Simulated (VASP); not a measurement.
# LuTeCl in VASP: notebook

Runs on LuTeCl. Level: PBE+D3(BJ). Tasks: single point.

Everything below comes from runs of VASP 6.6.1. Logs are shortened: lines on timing, memory, paths and dates and some standing lists are left out, and cuts for length are marked.

## Step 1: The undisturbed slab

The cell holds a slab with vacuum, 3 atoms: a = 3.949 Å, b = 3.949 Å, c = 32.000 Å, α = 90.00°, β = 90.00°, γ = 120.00°.

The cell was built by a generator and needn't be a form met in nature.

## Step 2: Single point, PBE+D3(BJ) (strain along x +0.050, atoms relaxed)

The input, INCAR:

```
SYSTEM = LuTeCl
ALGO = Normal ; DIPOL = 0.5 0.5 0.500
EDIFF = 1E-6 ; ENCUT = 520
GGA = PE ; IDIPOL = 3
ISIF = 2 ; ISMEAR = 0
IVDW = 12 ; LASPH = .TRUE.
LCHARG = .FALSE. ; LDIPOL = .TRUE.
LREAL = .FALSE. ; LWAVE = .FALSE.
NBANDS = 26 ; NELM = 60
PREC = Accurate ; SIGMA = 0.02
```

The input, KPOINTS:

```
k-points
0
G
  9 9 1
  0 0 0
```

The input, POSCAR:

```
LuTeCl
1.0
    4.1467820958      0.0000000000      0.0000000000
   -2.0733910479      3.4202082276      0.0000000000
    0.0000000000      0.0000000000     32.0000000000
Lu Te Cl
1 1 1
Direct
    0.0019958599      0.0039917197      0.4993777154
    0.3448905327      0.6897810654      0.5547966591
    0.3197802741      0.6395605483      0.4458256257
```

Potentials or basis: VASP PAW PBE potentials, release 64 (Lu, Te, Cl).

The run is started by

```
> cat potpaw_PBE.64/Lu/POTCAR potpaw_PBE.64/Te/POTCAR potpaw_PBE.64/Cl/POTCAR > POTCAR
> mpirun -np 1 vasp_std > vasp.out
```

OUTCAR:

```text
SYSTEM = LuTeCl
   EDIFF = 1E-6
   ENCUT = 520
   GGA = PE
   ISIF = 2
   ISMEAR = 0
   IVDW = 12
   LASPH = .TRUE.
   LREAL = .FALSE.
   NELM = 60
   PREC = Accurate
 IVDW          = 12

 ion  position               nearest neighbor table
   1  0.002  0.004  0.499-   3 2.77   2 2.93   2 2.93   2 2.94   3 2.96   3 2.96
   2  0.345  0.690  0.555-   1 2.93   1 2.93   1 2.94
   3  0.320  0.640  0.446-   1 2.77   1 2.96   1 2.96

  Warning from LATTYP: Monoclinic adjustment (A1->A3, A2->A1, A3->A2)!
  LATTYP: Found a base centered orthorhombic cell.
 ALAT       =     4.1467820958
 B/A-ratio  =     1.6495721977
 C/A-ratio  =     7.7168269904

  Lattice vectors:

 A1 = (   2.0733910479,  -3.4202082276,   0.0000000000)
 A2 = (   2.0733910479,   3.4202082276,   0.0000000000)
 A3 = (   0.0000000000,   0.0000000000,  32.0000000000)

Analysis of symmetry for initial positions (statically):
=====================================================================
 Subroutine PRICEL returns:
 Original cell was already a primitive cell.

 Routine SETGRP: Setting up the symmetry group for a
 base centered orthorhombic supercell.

 Subroutine GETGRP returns: Found  2 space group operations
 (whereof  2 operations were pure point group operations)
 out of a pool of  8 trial point group operations.

The static configuration has the point symmetry C_1h.

Analysis of symmetry for dynamics (positions and initial velocities):
=====================================================================
 Subroutine PRICEL returns:
 Original cell was already a primitive cell.

 Routine SETGRP: Setting up the symmetry group for a
 base centered orthorhombic supercell.

 Subroutine GETGRP returns: Found  2 space group operations
 (whereof  2 operations were pure point group operations)
 out of a pool of  8 trial point group operations.

The dynamic configuration has the point symmetry C_1h.

 Subroutine INISYM returns: Found  2 space group operations
 (whereof  2 operations are pure point group operations),
 and found     1 'primitive' translations

----------------------------------------------------------------------------------------

                                     Primitive cell

  volume of cell :     453.8515

  direct lattice vectors                    reciprocal lattice vectors
     4.146782096  0.000000000  0.000000000     0.241150843  0.146189930  0.000000000
    -2.073391048  3.420208228  0.000000000     0.000000000  0.292379859  0.000000000
     0.000000000  0.000000000 32.000000000     0.000000000  0.000000000  0.031250000

  length of vectors
     4.146782096  3.999596824 32.000000000     0.282002172  0.292379859  0.031250000

  position of ions in fractional coordinates (direct lattice)
     0.001995860  0.003991720  0.499377715
     0.344890533  0.689781065  0.554796659
     0.319780274  0.639560548  0.445825626

  ion indices of the primitive-cell ions
   primitive index   ion index
                 1           1
                 2           2
                 3           3

----------------------------------------------------------------------------------------

 KPOINTS: k-points

Automatic generation of k-mesh.
 Grid dimensions read from file:
 generate k-points for:    9    9    1

 Generating k-lattice:

  Cartesian coordinates                     Fractional coordinates (reciprocal lattice)
     0.026794538  0.016243326  0.000000000     0.111111111  0.000000000  0.000000000
     0.000000000  0.032486651  0.000000000     0.000000000  0.111111111  0.000000000
     0.000000000  0.000000000  0.031250000     0.000000000  0.000000000  1.000000000

  Length of vectors
     0.031333575  0.032486651  0.031250000

  Shift w.r.t. Gamma in fractional coordinates (k-lattice)
     0.000000000  0.000000000  0.000000000

 Subroutine IBZKPT returns following result:
 ===========================================

 Found     25 irreducible k-points:

 Following reciprocal coordinates:
            Coordinates               Weight
  0.000000  0.000000  0.000000      1.000000
  0.111111  0.000000  0.000000      4.000000
  0.222222  0.000000  0.000000      4.000000
  0.333333  0.000000  0.000000      4.000000
  0.444444  0.000000  0.000000      4.000000
  0.000000  0.111111  0.000000      2.000000
[... 16 lines left out ...]
  0.333333  0.333333  0.000000      2.000000
  0.000000  0.444444  0.000000      2.000000
   k-points           NKPTS =     25   k-points in BZ     NKDIM =     25   number of bands    NBANDS=     26
   number of dos      NEDOS =    301   number of ions     NIONS =      3
   total plane-waves  NPLWV = 230400
   dimension x,y,z NGX =    32 NGY =   30 NGZ =  240
   dimension x,y,z NGXF=    64 NGYF=   60 NGZF=  480
   ions per type =               1   1   1
   NGX,Y,Z   is equivalent  to a cutoff of  12.83, 12.47, 12.47 a.u.
   NGXF,Y,Z  is equivalent  to a cutoff of  25.66, 24.94, 24.94 a.u.
 SYSTEM =  LuTeCl
   PREC   = accura    normal or accurate (medium, high low for compatibility)
   ISTART =      0    job   : 0-new  1-cont  2-samecut
   ICHARG =      2    charge: 1-file 2-atom 10-const
   ISPIN  =      1    spin polarized calculation?
   LNONCOLLINEAR =      F non collinear calculations
   LSORBIT =      F    spin-orbit coupling
   LASPH  =      T    aspherical Exc in radial PAW
   ENCUT  =  520.0 eV  38.22 Ry    6.18 a.u.   7.71  7.44 59.50*2*pi/ulx,y,z
   NELM   =     60;   NELMIN=  2; NELMDL= -5     # of ELM steps
   EDIFF  = 0.1E-05   stopping-criterion for ELM
   LREAL  =      F    real-space projection
   EDIFFG = 0.1E-04   stopping-criterion for IOM
   NSW    =      0    number of steps for IOM
   IBRION =     -1    ionic relax: 0-MD 1-quasi-New 2-CG
   NFREE  =      0    steps in history (QN), initial steepest desc. (CG)
   ISIF   =      2    stress and relaxation
   ISYM   =      2    0-nonsym 1-usesym 2-fastsym
   POTIM  = 0.5000    time-step for ionic-motion
   TEBEG  =    0.0;   TEEND  =   0.0 temperature during run
   PSTRESS=    0.0 pullay stress
   NELECT =      38.0000    total number of electrons
   NUPDOWN=      -1.0000    fix difference up-down
   EMIN   =  10.00;   EMAX   =-10.00  energy-range for DOS
   EFERMI =   0.00;   METHOD = LEGACY
   ISMEAR =     0;   SIGMA  =   0.02  broadening in eV -4-tet -1-fermi 0-gaus
   EFERMI_NEDOS =   21; number of points for ismear=-14 and -15
   IALGO  =     38    algorithm
   IMIX   =      4    mixing-type and parameters
     AMIX     =   0.40;   BMIX     =  1.00
     AMIX_MAG =   1.60;   BMIX_MAG =  1.00
  volume/ion in A,a.u.               =     151.28      1020.91
  Fermi-wavevector in a.u.,A,eV,Ry     =   0.716195  1.353413  6.978913  0.512936
  Thomas-Fermi vector in A             =   1.804553
   LORBIT       =      0    0 simple, 1 ext, 2 COOP (PROOUT), +10 PAW based schemes
   GGA     = PE    functional components
   LHFCALC =     F    Hartree Fock is set to
   AEXX    =    0.0000 exact exchange contribution
   IVDW    =    12    specifies the selected vdW correction
   LEPSILON=     F    determine dielectric tensor
   LRPA    =     F    only Hartree local field effects (RPA)
 non-spin polarized calculation
 Gauss-broadening in eV      SIGMA  =   0.02
  energy-cutoff  :      520.00
  volume of cell :      453.85
 maximum number of plane-waves:     12283
   NGX = 15   NGY = 15   NGZ =119

 dipolmoment           0.000000      0.000000     -0.000027 electrons x Angstroem

 number of electron      38.0000001 magnetization

 dipolmoment           0.000000      0.000000      0.052290 electrons x Angstroem

 Free energy of the ion-electron system (eV)
  ---------------------------------------------------
  ext. energy  EPLUGINS =         0.00000000
  ---------------------------------------------------
  free energy    TOTEN  =       -13.79972878 eV

  energy without entropy =      -13.79972878  energy(sigma->0) =      -13.79972878

 E-fermi :  -3.4683     XC(G=0):  -2.1485

 val. band max:       -3.7160451007   @ k =   0.0000   0.0000   0.0000
 cond. band min:      -2.5449786285   @ k =   0.4444   0.0000   0.0000
 fundamental gap:      1.1710664722
 Fermi energy:        -3.4683305211

 k-point     1 :       0.0000    0.0000    0.0000
  band No.  band energies     occupation
      1     -60.1771      2.00000
      2     -30.8453      2.00000
      3     -30.8163      2.00000
      4     -30.8143      2.00000
      5     -19.5825      2.00000
      6     -14.0529      2.00000
[... 18 lines left out ...]
     25       0.5997      0.00000
     26       0.9743      0.00000

 k-point     2 :       0.1111    0.0000    0.0000
  band No.  band energies     occupation
      1     -60.1769      2.00000
      2     -30.8433      2.00000
      3     -30.8253      2.00000
      4     -30.8173      2.00000
      5     -19.5635      2.00000
      6     -13.9787      2.00000
[... 18 lines left out ...]
     25       0.7001      0.00000
     26       1.1982      0.00000

 k-point     3 :       0.2222    0.0000    0.0000
  band No.  band energies     occupation
      1     -60.1764      2.00000
      2     -30.8514      2.00000
      3     -30.8372      2.00000
      4     -30.8219      2.00000
      5     -19.5155      2.00000
      6     -13.7779      2.00000
[... 18 lines left out ...]
     25       1.0255      0.00000
     26       1.6645      0.00000

 k-point     4 :       0.3333    0.0000    0.0000
  band No.  band energies     occupation
      1     -60.1757      2.00000
      2     -30.8800      2.00000
      3     -30.8323      2.00000
      4     -30.8262      2.00000
      5     -19.4612      2.00000
      6     -13.5217      2.00000
[... 18 lines left out ...]
     25       1.4386      0.00000
     26       1.9325      0.00000

 k-point     5 :       0.4444    0.0000    0.0000
  band No.  band energies     occupation
      1     -60.1753      2.00000
      2     -30.8986      2.00000
      3     -30.8327      2.00000
      4     -30.8252      2.00000
      5     -19.4259      2.00000
      6     -13.3334      2.00000
[... 18 lines left out ...]
     25       1.4557      0.00000
     26       2.6029      0.00000

 k-point     6 :       0.0000    0.1111    0.0000
  band No.  band energies     occupation
      1     -60.1769      2.00000
      2     -30.8430      2.00000
      3     -30.8274      2.00000
      4     -30.8172      2.00000
      5     -19.5606      2.00000
      6     -13.9704      2.00000
[... 427 lines left out ...]
 k-point    21 :       0.1111    0.3333    0.0000
  band No.  band energies     occupation
      1     -60.1750      2.00000
      2     -30.9002      2.00000
      3     -30.8400      2.00000
      4     -30.8245      2.00000
      5     -19.4146      2.00000
      6     -13.3098      2.00000
[... 18 lines left out ...]
     25       1.4931      0.00000
     26       2.4747      0.00000

 k-point    22 :       0.2222    0.3333    0.0000
  band No.  band energies     occupation
      1     -60.1748      2.00000
      2     -30.8997      2.00000
      3     -30.8528      2.00000
      4     -30.8222      2.00000
      5     -19.3947      2.00000
      6     -13.1912      2.00000
[... 18 lines left out ...]
     25       1.6374      0.00000
     26       2.8073      0.00000

 k-point    23 :       0.3333    0.3333    0.0000
  band No.  band energies     occupation
      1     -60.1748      2.00000
      2     -30.8885      2.00000
      3     -30.8647      2.00000
      4     -30.8221      2.00000
      5     -19.3922      2.00000
      6     -13.1659      2.00000
[... 18 lines left out ...]
     25       1.6817      0.00000
     26       2.4267      0.00000

 k-point    24 :       0.0000    0.4444    0.0000
  band No.  band energies     occupation
      1     -60.1748      2.00000
      2     -30.9101      2.00000
      3     -30.8383      2.00000
      4     -30.8230      2.00000
      5     -19.4023      2.00000
      6     -13.2455      2.00000
[... 18 lines left out ...]
     25       1.3535      0.00000
     26       2.6635      0.00000

 [... further k-points ...]

------------------------ aborting loop because EDIFF is reached ----------------------------------------

 vacuum level on the upper side and lower side of the slab       (xc-potential included)         0.322        -0.334

 Edisp (eV)   -0.62973

 E8    (eV) :    -0.3042

  FORCE on cell =-STRESS in cart. coord.  units (eV):
  Direction    XX          YY          ZZ          XY          YZ          ZX
  --------------------------------------------------------------------------------------
  -------------------------------------------------------------------------------------
  Total      -1.46911    -0.67792     0.06621     0.00000    -0.00698     0.00000
  in kB      -5.18622    -2.39319     0.23373     0.00000    -0.02463     0.00000
  external pressure =       -2.45 kB  Pullay stress =        0.00 kB

 VOLUME and BASIS-vectors are now :
 -----------------------------------------------------------------------------
  energy-cutoff  :      520.00
  volume of cell :      453.85
      direct lattice vectors                 reciprocal lattice vectors
     4.146782096  0.000000000  0.000000000     0.241150843  0.146189930  0.000000000
    -2.073391048  3.420208228  0.000000000     0.000000000  0.292379859  0.000000000
     0.000000000  0.000000000 32.000000000     0.000000000  0.000000000  0.031250000

 POSITION                                       TOTAL-FORCE (eV/Angst)
 -----------------------------------------------------------------------------------
      0.00000      0.01365     15.98009        -0.000000     -0.005944     -0.023160
      0.00000      2.35919     17.75349         0.000000      0.000950      0.038652
     -0.00000      2.18743     14.26642        -0.000000      0.004993     -0.015492
 -----------------------------------------------------------------------------------
    total drift:                                0.000067     -0.000963      0.000113

  FREE ENERGIE OF THE ION-ELECTRON SYSTEM (eV)
  ---------------------------------------------------
  free  energy   TOTEN  =       -14.4294592548 eV

  energy  without entropy=      -14.4294592548  energy(sigma->0) =      -14.42945925

 vacuum level on the upper side and lower side of the slab         2.034         1.367
```

Run time: 11 min. Hardware: 1 thread of AMD EPYC 7R43 (Zen 3), shared host; peak memory 0.69 GiB.

What came out:

| Property | Result |
| --- | --- |
| Free energy | -14.4295 eV |
| Largest force | 0.039 eV/Å |
| Band gap on the k mesh | 1.17 eV, indirect (least direct gap 1.61 eV) |
| Dispersion energy per atom | -0.210 eV |

Forces in eV/Å, atoms in the order of the input:
```
Lu   0.000 -0.006 -0.023
Te   0.000  0.001  0.039
Cl   0.000  0.005 -0.015
```

Levels at points of the mesh, in eV from the valence-band top:
| k point | band 16 | band 17 | band 18 | band 19 | band 20 | band 21 | band 22 | band 23 |
| --- | --- | --- | --- | --- | --- | --- | --- | --- |
| (0.00, 0.00, 0.00) | -3.73 | -1.60 | -0.28 | 0.00 | 2.27 | 2.64 | 2.92 | 3.43 |

Caveat: spin-orbit coupling is left out, which moves the levels of the heavy elements.

## Step 3: Single point, PBE+D3(BJ) (strain along x -0.020, atoms relaxed)

The input, INCAR:

```
PREC = Accurate
ENCUT = 520
EDIFF = 1E-6
ISMEAR = 0
SIGMA = 0.02
LREAL = F
LASPH = T
NELM = 80
ALGO = Fast
ISIF = 2
LWAVE = F
LCHARG = F
LDIPOL = T
IDIPOL = 3
DIPOL = 0.5 0.5 0.500
GGA = PE
IVDW = 12
NBANDS = 26
```

The input, KPOINTS:

```
regular mesh
0
Gamma
  9 9 1
```

The input, POSCAR:

```
LuTeCl
1.0
    3.8703299561      0.0000000000      0.0000000000
   -1.9351649780      3.4202082276      0.0000000000
    0.0000000000      0.0000000000     32.0000000000
Lu Te Cl
1 1 1
Direct
    0.0005726759      0.0011453517      0.4988418975
    0.3314823979      0.6629647959      0.5558599409
    0.3346115929      0.6692231858      0.4452981617
```

Potentials or basis: VASP PAW PBE potentials, release 64 (Lu, Te, Cl).

The run is started by

```
> cat potpaw_PBE.64/Lu/POTCAR potpaw_PBE.64/Te/POTCAR potpaw_PBE.64/Cl/POTCAR > POTCAR
> mpirun -np 1 vasp_std > vasp.out
```

Wall time 6 min (1 thread of Intel Xeon 6975P-C (Granite Rapids), shared host); peak memory 0.71 GiB.

It converged, with:

```yaml
Free_energy: -14.4592 eV
Largest_force: 0.038 eV/Å
Band_gap_on_the_k_mesh: 0.81 eV, indirect (least direct gap 1.27 eV)
Dispersion_energy_per_atom: -0.225 eV
```

Forces in eV/Å, atoms in the order of the input:
```
Lu   0.000  0.007 -0.018
Te   0.000 -0.010  0.036
Cl   0.000  0.003 -0.018
```

Levels at points of the mesh, in eV from the valence-band top:
```csv
k point,band 15,band 16,band 17,band 18,band 19,band 20,band 21,band 22,band 23,band 24
"(0.00, 0.00, 0.00)",-4.06,-4.01,-2.03,-0.15,0.00,2.16,2.34,3.02,3.19,4.14
```

Caveat: spin-orbit coupling is left out, which moves the levels of the heavy elements.
